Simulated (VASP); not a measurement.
These are HSE06 screened hybrid, VASP's PBE PAW potentials (set 64) (plane waves; VASP) settings.

A VASP calculation is set up with these files.

**INCAR**
```
SYSTEM=HF
PREC=Normal; ENCUT=450; LREAL=Auto
LASPH=T; ISYM=3; SYMPREC=1E-4
EDIFF=1E-5; NELM=50; NELMIN=4
ALGO=Normal
ISMEAR=0; SIGMA=0.05
GGA=PE; LHFCALC=T; AEXX=0.25
HFSCREEN=0.2; PRECFOCK=Fast
ISIF=0
LWAVE=F; LCHARG=F; LVHAR=T
```

File KPOINTS:
```
K-points
0
gamma
  1 1 1
```

**POSCAR**
```
HF
1.0
 12.0000000000   0.0000000000   0.0000000000
  0.0000000000  12.5000000000   0.0000000000
  0.0000000000   0.0000000000  13.0000000000
F H
1 1
Direct
  0.5000000000   0.5000000000   0.5360745659
  0.5000000000   0.5000000000   0.4639254341
```

POTCAR, in this order: F H (PBE.64 set). Program: vasp_gam. Read from the step before: WAVECAR.

Q: What will the output report for the number of irreducible k-points (NKPTS), largest plane-wave count, number of space-group operations, FFT grid (NGX, NGY, NGZ)?

A: 
```
Item                                          Result
--------------------------------------  ------------
number of irreducible k-points (NKPTS)             1
largest plane-wave count                       21118
number of space-group operations                   4
FFT grid (NGX, NGY, NGZ)                64 × 70 × 70
```

The cell is a molecule in a box. The molecule's geometry comes from a PBE relaxation; the box's edges are chosen, not relaxed.
